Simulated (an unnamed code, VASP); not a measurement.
# Cross-check of Pd (Pd(111) film of 5 layers) between VASP and the unnamed code, part 3 of 3

One calculation is typed for both programs; each brings its own data sets. How far apart do they land? The cell is taken from a series of runs on this material, whose earlier steps may have relaxed, scaled, displaced or heated it; both programs get it as it stands.

VASP 6.6.1 and the unnamed code.

So far: Set-up; VASP: zone-centre phonons, PBEsol.

### 3. The unnamed code: zone-centre phonons, PBEsol

Level of this step: the unnamed code beside VASP: Kohn-Sham DFT, plane waves, PBEsol (unnamed code).

The unnamed code runs on its default PAW (the set named soft_2) files.

The same cell, functional, mesh and smearing now go to the unnamed code, which takes its cutoff from its data sets.

input.yaml reads:

```yaml
crystal:
  lattice:
    - [2.6994803186, -2.833e-06, 0.0]
    - [-1.3497377058, 2.3378199494, 0.0]
    - [0.0, 0.0, 41.7671398593]
  atoms:
    - { symbol: Pd, position: [0.0, 0.0, 0.1307380509] }
    - { symbol: Pd, position: [0.3333333333, 0.6666666667, 0.1851046513] }
    - { symbol: Pd, position: [0.6666666667, 0.3333333333, 0.2392259808] }
    - { symbol: Pd, position: [0.0, 0.0, 0.2933473104] }
    - { symbol: Pd, position: [0.3333333333, 0.6666666667, 0.3477139108] }
  periodic: [true, true, false]
kpoints:
  mp_grid: { grid: [6, 6, 1] }
hamiltonian:
  xc: pbesol
scf:
  occupations: { method: methfessel_paxton, width: 0.2 }
output:
  eigenvalues: true
phonons:
  method: dfpt
  qmesh: [2, 2, 1]
  temperatures: { t_max: 1000, t_step: 50 }
  qpath:
    path:
      - [0.0, 0.0, 0.0]
      - [0.5, 0.0, 0.0]
      - [0.33333333, 0.33333333, 0.0]
      - [0.0, 0.0, 0.0]
    npoints: 10
```

On the command line:

```console
$ dft run input.yaml --threads 4 --pin off --max-ram 16384MiB --backend cpu --events-out ev --progress --plain --runs-dir out
```

Numbers of over 12 decimals in the logs are rounded to 6 here.

Output:

```text
Warning: crystal.symmetry: narrowed to the stabiliser of the run's FFT grids — unitary ops 12 → 6. A phonons.method: dfpt run fills in the rows of the dynamical matrix that it does not solve by its symmetry operations, which is exact only for operations that map its FFT grids onto themselves: filled in by any other, the frequencies could depend on the order in which like atoms are typed, or, by more than the grids' own error, on where the crystal sits among the grids' points. Excluded: 6 operations. The run can therefore solve more perturbations, solve them on more k-points, or both, and cost more. [rest of the remark cut]
Engine: dft, aarch64-unknown-linux-gnu
Pseudopotentials: kind: paw
Pseudopotential: Pd, paw, valence charge 18, recommended cutoff 420 eV (normal), Pd.paw
Functional definition: PBEsol
  exchange = pbesol_x
  correlation = pbesol_c
Crystal: 5 atoms, lattice volume = 263.588 Å³
Basis set: ecut = 420 eV, 5209 PW (Γ), exchange–correlation on 40×40×576 points (8 copies of the dense FFT grid, shifted against one another)
Bands: 54, of which v1, the nominal top of the filled ones, is band 45 counted from 1 (44 counted from 0)
Symmetry: 12 space group operations
k-points: 7 of 36 (irreducible under 6 space group operations, time reversal used)
Non-local potential: Pd, projectors of the file, l = 0: 2, l = 1: 2, l = 2: 2, l = 3: 1
PAW form: soft (Blöchl's): semilocal exchange-correlation on the pseudo side does not see the compensation charge
PAW frozen core: Pd, regenerated for the run's functional, and the local potential with it (the file was generated under x = pbe(κ = 0.804, μ = 0.219515), c = pbe(β = 0.066725))
PAW one-centre angular grid: Pd, 590 points (default); XC on 64 Gauss nodes
Initial density: superposition of atomic densities (neutral atoms: chi_scale 0, normalization atom), corrected by the library's trained network
Initial wavefunctions: pseudopotential atomic-orbital guess
Functional: x = pbesol(κ = 0.804, μ = 0.123457), c = pbesol(β = 0.046)
SCF iter   1: F=—  HF=-34532.047859 eV  |F-HF|=—  |Δ(HF+E_count)|=         —  Δρ=1.30e-2  dr2=2.87e0  ethr=1.77e-3  ⟨swp⟩=19.7  Hψ=2970  notcnv=0
preconditioner: auto → LDOS  [metal: Δε(μ)=0.045 eV  Ē_g=7.302 eV  σ=0.200 eV  W_gap=0.19  n_scr=30 (ndim 8)  ℏωp=16.2 eV  f_vac=0.697  D(μ)=9.45/eV (n_scr^D=32)  β→1.0]
SCF iter   2: F=—  HF=-34532.034183 eV  |F-HF|=—  |Δ(HF+E_count)|=   1.37e-2  S|Δr|=    0.00e0  Δρ=1.25e-2  dr2=7.38e-1  ethr=1.77e-3  ⟨swp⟩=3.0  Hψ=762  notcnv=0  defer=14
SCF iter   3: F=—  HF=-34531.959271 eV  |F-HF|=—  |Δ(HF+E_count)|=   7.49e-2  S|Δr|=    0.00e0  Δρ=5.34e-3  dr2=4.70e-1  ethr=8.20e-4  ⟨swp⟩=2.9  Hψ=649  notcnv=0  defer=14
SCF iter   4: F=—  HF=-34531.945707 eV  |F-HF|=—  |Δ(HF+E_count)|=   1.36e-2  S|Δr|=    0.00e0  Δρ=2.03e-3  dr2=2.45e-2  ethr=5.23e-4  ⟨swp⟩=1.9  Hψ=499  notcnv=0  defer=14
SCF iter   5: F=—  HF=-34531.946661 eV  |F-HF|=—  |Δ(HF+E_count)|=   9.54e-4  S|Δr|=    0.00e0  Δρ=1.04e-3  dr2=1.37e-2  ethr=2.73e-5  ⟨swp⟩=2.3  Hψ=646  notcnv=0  defer=13
SCF iter   6: F=—  HF=-34531.946363 eV  |F-HF|=—  |Δ(HF+E_count)|=   2.98e-4  S|Δr|=    0.00e0  Δρ=5.97e-4  dr2=4.04e-3  ethr=1.53e-5  ⟨swp⟩=1.3  Hψ=407  notcnv=0  defer=13
SCF iter   7: F=—  HF=-34531.946411 eV  |F-HF|=—  |Δ(HF+E_count)|=   4.82e-5  S|Δr|=    0.00e0  Δρ=2.37e-4  dr2=3.47e-4  ethr=4.49e-6  ⟨swp⟩=2.3  Hψ=588  notcnv=0  defer=13
SCF iter   8: F=—  HF=-34531.946419 eV  |F-HF|=—  |Δ(HF+E_count)|=   7.28e-6  S|Δr|=    0.00e0  Δρ=2.93e-4  dr2=1.02e-3  ethr=3.86e-7  ⟨swp⟩=3.9  Hψ=827  notcnv=0  defer=10
SCF iter   9: F=—  HF=-34531.946383 eV  |F-HF|=—  |Δ(HF+E_count)|=   3.59e-5  S|Δr|=    0.00e0  Δρ=1.57e-4  dr2=2.35e-4  ethr=3.86e-7  ⟨swp⟩=1.3  Hψ=394  notcnv=0  defer=10
SCF iter  10: F=—  HF=-34531.946376 eV  |F-HF|=—  |Δ(HF+E_count)|=   6.82e-6  S|Δr|=    0.00e0  Δρ=4.96e-5  dr2=6.47e-6  ethr=2.61e-7  ⟨swp⟩=1.9  Hψ=473  notcnv=0  defer=10
SCF iter  11: F=—  HF=-34531.946612 eV  |F-HF|=—  |Δ(HF+E_count)|=   2.36e-4  S|Δr|=    0.00e0  Δρ=3.26e-5  dr2=3.54e-6  ethr=7.19e-9  ⟨swp⟩=4.1  Hψ=1011  notcnv=0  defer=7
SCF iter  12: F=—  HF=-34531.946611 eV  |F-HF|=—  |Δ(HF+E_count)|=   5.66e-7  S|Δr|=    0.00e0  Δρ=1.28e-5  dr2=6.54e-7  ethr=3.93e-9  ⟨swp⟩=3.3  Hψ=677  notcnv=0  defer=7
SCF iter  13: F=—  HF=-34531.946611 eV  |F-HF|=—  |Δ(HF+E_count)|=   1.40e-7  S|Δr|=    0.00e0  Δρ=3.38e-6  dr2=4.13e-8  ethr=7.27e-10  ⟨swp⟩=3.4  Hψ=768  notcnv=0  defer=7
SCF iter  14: F=—  HF=-34531.946611 eV  |F-HF|=—  |Δ(HF+E_count)|=  6.55e-10  S|Δr|=    0.00e0  Δρ=8.03e-7  dr2=1.84e-9  ethr=4.59e-11  ⟨swp⟩=3.7  Hψ=876  notcnv=0  defer=7
SCF iter  15: F=—  HF=-34531.946611 eV  |F-HF|=—  |Δ(HF+E_count)|=   2.10e-9  S|Δr|=    0.00e0  Δρ=2.14e-7  dr2=1.84e-10  ethr=2.04e-12  ⟨swp⟩=4.0  Hψ=1013  notcnv=0  defer=7
SCF iter  16: F=—  HF=-34531.946611 eV  |F-HF|=—  |Δ(HF+E_count)|=  8.15e-10  S|Δr|=    0.00e0  Δρ=5.39e-8  dr2=3.01e-11  ethr=1.00e-12  ⟨swp⟩=2.3  Hψ=601  notcnv=0  defer=7
SCF iter  17: F=-34531.946611 eV  HF=-34531.946611 eV  |F-HF|=1.75e-10  |Δ(HF+E_count)|=  5.24e-10  S|Δr|=    0.00e0  Δρ=1.72e-8  dr2=1.22e-12  ethr=1.00e-12  ⟨swp⟩=23.9  Hψ=3067  notcnv=0
SCF 1 converged in 17 iterations: F = -34531.946611 eV  dr2 = 1.22e-12
  greatest PAW one-centre occupation: 0.999 electrons in one spin orbital (limit 2), on the Pd atom at site 4 (counted from 0), in its partial waves of l = 0
phonons: the bands overlap, so this run is a metal and interpolates without the dipole-dipole term. If the crystal is really an insulator or semiconductor, its LO-TO splitting is missing
NSCF: frozen V_eff on 7 k-points
WARN: eigensolver did not converge (k=1): 1 band(s) unlocked after 2 eigensolves, warm-restarted (20 sweeps on the last) at ethr=3.24e-12 eV (storage-precision floor; scheduled 1.00e-12 eV) (lowest unlocked band 53, counted from 0; max residual 1.09e-4 eV among the unlocked bands, 1.09e-4 eV over every band; other slots of this pass that fall short are told together in one closing line; warning suppressed until the next SCF loop or pass starts)
WARN: eigensolver did not converge in 4 slots of this pass, the one above among them; of largest residual over every band (k=5): 1 band(s) unlocked (lowest unlocked band 53, counted from 0; max residual 2.17e-4 eV among the unlocked bands, 2.17e-4 eV over every band); of lowest unlocked band (k=1): band 53
NSCF: frozen V_eff on 7 k-points
DFPT response loops at q = (0, 0, 0) (fractional): preconditioner auto → none (partly filled bands, converged f_vac=0.697); β = 0.50; Anderson in place of MSR1
NSCF: frozen V_eff on 26 k-points
DFPT response loops at q = (0, -0.5, 0) (fractional): mixed as the last ones told, above
SCF converged after 17 iterations
Stability not checked: this state was not tested for a lower state beside it, because cold or Methfessel-Paxton smearing, or corrected tetrahedra, fill the levels in a way that the test cannot read (fill_not_monotonic; see scf.lower_state_search)
Free energy (F): -34531.946611 eV
Harris-Foulkes:  -34531.946611 eV  (|F-HF|=1.75e-10)
Internal energy: -34531.922395 eV  (E = F + TS)
E sigma→0 (E₀):  -34531.940557 eV
Entropy (-TS):   -0.024216 eV (-4.843 meV/atom)
Fermi energy:    -5.289077 eV
--- Per-component energies (eV) ---
  E_band       = -2934.099502
  E_kinetic    = 2568.121650
  E_local      = -789264.597804  (includes V_loc(G=0)·N_el)
  E_nonlocal   = 1096.266505
  E_hartree    = 392684.612202
  E_xc         = -837.680788
  E_vxc        = -1054.827242  (∫ρ·V_xc dr)
  E_paw        = -18424.229496  (= ΣΔE_a)
  E_vpaw       = -1648.287822  (= ΣTr[D̂ρ^β])
  E_aug_tail   = 0.001152  (compensation charges beyond the density's cutoff)
  E_ewald      = 377644.071564
  E_core_change = 1.512620  (= ΣΔE_core)
  E_smearing   = -0.024216  (= −TS)
  E_closure    = 0.000000  (closes the sum)
  Σ components = -34531.946611   (vs F -34531.946611, Δ=0.00e0)
--- Band table (eV; the first three rows and the last of 7) ---
  k-point 0: bands = [... 41 lower, -6.3874, -6.3874, -5.9924, -5.9924, -5.5288, -5.5288, -5.3473, -5.3473, ... 5 higher]
  k-point 1: bands = [... 41 lower, -6.7608, -6.5124, -6.4010, -6.0199, -5.8176, -5.5471, -5.3264, -4.5809, ... 5 higher]
  k-point 2: bands = [... 41 lower, -5.8111, -5.7263, -5.6591, -5.5910, -5.4823, -5.2730, -4.6384, -2.7655, ... 5 higher]
  k-point 6: bands = [... 41 lower, -5.7522, -5.5964, -5.5110, -5.5110, 1.1961, 1.1961, 1.3776, 1.7454, ... 5 higher]
  ° read free of the cell's end (the report's vacuum.weakly_bound_levels)
--- Phonons (Γ-DFPT): 10 representative perturbations + reference (Σ response iterations 79) ---
  ASR residual: 1.445e-4 → 0.000e0 eV/Å²; symmetrization residual: 9.040e-6 eV/Å²
  The last average, over the group as it would stand without the narrowing to the FFT grids, took up to 7.799e-6 eV/Å² of the zone centre's force constants
  ASR residual per site (eV/Å²): 7.36e-6 3.46e-5 1.44e-4 2.34e-5 7.34e-6
  Γ frequencies (cm⁻¹): 0.00 0.00 0.00 23.00 23.00 45.83 45.83 72.34 78.98 78.98 104.32 104.32 143.21 197.17 230.83
--- Phonons (arbitrary-q DFPT): 2 irreducible q on the 2×2×1 mesh ---
  q = [0.0000, 0.0000, 0.0000] (star 1, of the zone-centre solve; hermiticity 1.57e-6, symmetrization 4.85e-10, taken by the last average 6.75e-7): -0.00 -0.00 0.00 23.00 23.00 45.83 45.83 72.34 78.98 78.98 104.32 104.32 143.21 197.17 230.83
  q = [0.0000, -0.5000, 0.0000] (star 3, 15 solved perturbations in 195 linear systems a pass and spin channel, the states on 13 of 36 k-point pairs; hermiticity 1.10e-6, symmetrization 1.10e-13, taken by the last average 3.85e-7): 118.38 121.80 144.13 144.66 148.57 150.31 163.77 166.89 174.70 176.55 210.79 211.32 244.04 246.34 253.32
  sum rule: each row above includes the acoustic sum rule's correction from the zone centre's row sums; it moved no ω² by more than (0.61 cm⁻¹)²
  mesh force constants: q→R imaginary residual 1.16e-17; ASR residual 1.445e-4 → 0.000e0 eV/Å²; symmetrization residual 1.243e-14 eV/Å²
  interpolated dispersion: 31 rows × 15 modes
  density of states and harmonic sums: on the 26×26×1 q-mesh, interpolated from the force constants of a 2×2×1 supercell (no non-analytic term)
  largest difference from the sums on the solved wave vectors: F 5.42e-2 eV, S 1.18e-4 and C_V 6.35e-5 eV/K
  zero-point energy: 0.148469 eV/cell   skipped modes (ω ≤ 0): 4, of them read as no rigid motion or as one in doubt: 1 (8.876e-3 modes/cell left out, lowest -7.23 cm⁻¹)   left out of the sums: 8.88e-4 of the cell's modes: C_V's classical limit lies that fraction below 3 k_B per atom; for a crystal, a wire or a layer, F and S can be off by more, and a phonons.interpolated_qmesh denser along its periods is the remedy for the sampling
```

Run time: 2.9 min. Hardware: 4 threads of Arm Neoverse V2, shared host; peak memory 2.6 GiB.

### 4. Comparison

Known differences besides the potentials themselves: the unnamed code cuts the interaction across the vacuum, VASP repeats the sheet without a dipole correction; VASP's run holds the zone centre alone; the data sets hold 90 valence electrons in the unnamed code (on its default PAW (the set named soft_2) files) and 50 in VASP; the cutoff is 420 eV in the unnamed code and 500 eV in VASP; the unnamed code makes its cores anew for this functional, VASP keeps those of its PBE data sets. Total energies have different zeros and are not compared.

Compared:

| quantity | unnamed code | VASP | difference |
| --- | --- | --- | --- |
| optical mode 1 to 2 (cm⁻¹) | 23.0 | 23.8 | -0.8 |
| optical mode 3 to 4 (cm⁻¹) | 45.8 | 45.8 | +0.1 |
| optical mode 5 (cm⁻¹) | 72.3 | 71.9 | +0.67 % |
| optical mode 6 to 7 (cm⁻¹) | 79.0 | 78.2 | +1.00 % |
| optical mode 8 to 9 (cm⁻¹) | 104.3 | 103.8 | +0.52 % |
| optical mode 10 (cm⁻¹) | 143.2 | 142.9 | +0.20 % |
| optical mode 11 (cm⁻¹) | 197.2 | 195.8 | +0.68 % |
| optical mode 12 (cm⁻¹) | 230.8 | 229.3 | +0.69 % |

Modes are paired by rising frequency, not by their patterns, so a pair may set unlike modes beside each other; they are those without the splitting of longitudinal modes. Where the cell holds vacuum, a pressure given here is an average over it and none of the material.

### 5. Summary of results

```json
{
  "r.m.s. difference of the optical zone-centre modes, each program's sorted by frequency (zone-centre phonons, PBEsol)": "0.80 cm⁻¹",
  "difference in optical mode 6 to 7 (zone-centre phonons, PBEsol)": "+1.0 %"
}
```

What this shows: The r.m.s. difference of the optical zone-centre modes, each program's sorted by frequency is 0.80 cm⁻¹ (zone-centre phonons, PBEsol). The data sets hold unlike numbers of valence electrons (90 in the unnamed code and 50 in VASP), so part of the differences may come from the potentials. Among the rows given in per cent, the largest difference of the zone-centre phonons, PBEsol pair is in optical mode 6 to 7, +1.0 %. Such differences can come from data sets, numerical settings and the points named under the comparisons, not from the functional's error against experiment.

[Lines on the potential files, build, host, timing and source positions are cut from VASP's logs without a mark.]

[Logs are printed without paths, hosts, clocks, repeated set-up lines and the standing remarks that a program may print on its own settings, such as how far it seeks lower states.]

[Hosts, paths, dates, database ids (printed as entryN), source tags and the programs' standing remarks are cut or masked in the printed files.]

[VASP runs that did not converge can be left out without a line of their own.]
